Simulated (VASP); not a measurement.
Level of theory: PBE GGA, VASP's PBE PAW potentials (set 64) (plane waves; VASP 6.6.1).

VASP input:

### INCAR
```
ALGO  =  Fast
EDIFF  =  1E-5
EDIFFG  =  -0.03
ENCUT  =  400
GGA  =  PE
IBRION  =  2
ISIF  =  2
ISMEAR  =  0
ISPIN  =  2
ISYM  =  0
LASPH  =  T
LCHARG  =  F
LORBIT  =  10
LREAL  =  Auto
LWAVE  =  T
MAGMOM  =  63*0.0476
NELM  =  100
NELMIN  =  4
NSW  =  70
NUPDOWN  =  3
PREC  =  Normal
SIGMA  =  0.05
SYSTEM  =  BC62
```

File KPOINTS:
```
Automatic mesh
0
Gamma
1 1 1
0 0 0
```

### POSCAR
```
BC62
1
    7.1465551589     0.0000000000     0.0000000000
    0.0000000000     7.1465551589    -0.0000000000
   -0.0000000000    -0.0000000000     7.1465551589
C B
62 1
Direct
  0.5000000000   0.0000000000   0.0000000000
  0.6308680000   0.1248380000   0.1265660000
  0.7537270000   0.2502580000  -0.0028480000
  0.8706230000   0.3691230000   0.1283420000
  0.7491770000  -0.0047900000   0.2553260000
  0.8718330000   0.1237980000   0.3721420000
  0.0000000000   0.0000000000   0.0000000000
  0.1250000000   0.1250000000   0.1250000000
  0.2500000000   0.2500000000   0.0000000000
  0.3815030000   0.3814510000   0.1206320000
  0.4933320000   0.4958590000   0.0028010000
  0.6289180000   0.6183130000   0.1260890000
  0.7500000000   0.7500000000   0.0000000000
  0.8750000000   0.8750000000   0.1250000000
  0.2500000000   0.0000000000   0.2500000000
  0.3745720000   0.1317490000   0.3735830000
  0.5043980000   0.2506510000   0.2537970000
  0.7497890000   0.4933990000   0.2442040000
  0.8695540000   0.6215130000   0.3815170000
  0.5018470000   0.0044390000   0.5009260000
  0.6268970000   0.1293720000   0.6309810000
  0.7557840000   0.2545530000   0.4943120000
  0.8730520000   0.3684890000   0.6256500000
  0.7500000000   0.0000000000   0.7500000000
  0.8750000000   0.1250000000   0.8750000000
  0.0000000000   0.5000000000   0.0000000000
  0.1250000000   0.6250000000   0.1250000000
  0.2500000000   0.7500000000   0.0000000000
  0.3750000000   0.8750000000   0.1250000000
  0.0000000000   0.2500000000   0.2500000000
  0.1250000000   0.3750000000   0.3750000000
  0.2549060000   0.5002070000   0.2492520000
  0.3792120000   0.6182770000   0.3760180000
  0.4987580000   0.7568000000   0.2542250000
  0.6250000000   0.8750000000   0.3750000000
  0.0000000000   0.0000000000   0.5000000000
  0.1250000000   0.1250000000   0.6250000000
  0.2555870000   0.2476210000   0.4941510000
  0.3753750000   0.3772550000   0.6305090000
  0.6279440000   0.6278250000   0.6287470000
  0.7566490000   0.7482300000   0.4941560000
  0.8750000000   0.8750000000   0.6250000000
  0.2500000000   0.0000000000   0.7500000000
  0.3750000000   0.1250000000   0.8750000000
  0.4963850000   0.2441840000   0.7543140000
  0.6250000000   0.3750000000   0.8750000000
  0.7543490000   0.5012530000   0.7558130000
  0.8750000000   0.6250000000   0.8750000000
  0.0000000000   0.7500000000   0.2500000000
  0.1250000000   0.8750000000   0.3750000000
  0.0000000000   0.5000000000   0.5000000000
  0.1250000000   0.6250000000   0.6250000000
  0.2500000000   0.7500000000   0.5000000000
  0.3750000000   0.8750000000   0.6250000000
  0.0000000000   0.2500000000   0.7500000000
  0.1250000000   0.3750000000   0.8750000000
  0.2500000000   0.5000000000   0.7500000000
  0.3750000000   0.6250000000   0.8750000000
  0.5000000000   0.7500000000   0.7500000000
  0.6250000000   0.8750000000   0.8750000000
  0.0000000000   0.7500000000   0.7500000000
  0.1250000000   0.8750000000   0.8750000000
  0.5065200000   0.5037840000   0.5036320000
```

POTCAR, in this order: C B (PBE.64 set). Program: vasp_gam.

NUPDOWN holds the cell's moment at 3 μB, a high-spin state that need not be the ground state. The supercell is sampled at Γ alone, which is coarse: total energies, pressure and levels can be off, energies of defects by several tenths of an eV.

Problem. What does the run give for the energy per atom (σ→0)?

Solution. 
```json
{
  "energy per atom (σ→0)": "-8.880 eV/atom"
}
```

### OSZICAR
```
...
RMM:   4    -0.559436919364E+03    0.90185E-08   -0.16210E-07   141   0.163E-03
  17 F= -.55943692E+03 E0= -.55943691E+03  d E =-.228750E-03  mag=     3.0000
       N       E                     dE             d eps       ncg     rms          rms(c)
DAV:   1    -0.559436989117E+03   -0.69744E-04   -0.12297E-02   672   0.300E-01    0.257E-02
RMM:   2    -0.559436998349E+03   -0.92323E-05   -0.17683E-04   632   0.375E-02    0.150E-02
RMM:   3    -0.559436998020E+03    0.32904E-06   -0.33235E-05   422   0.148E-02    0.678E-03
RMM:   4    -0.559436998971E+03   -0.95097E-06   -0.73085E-06   387   0.636E-03
  18 F= -.55943700E+03 E0= -.55943699E+03  d E =-.796069E-04  mag=     3.0000
```

The cell is a supercell with a defect, built from C (diamond): B_C-vac_C.
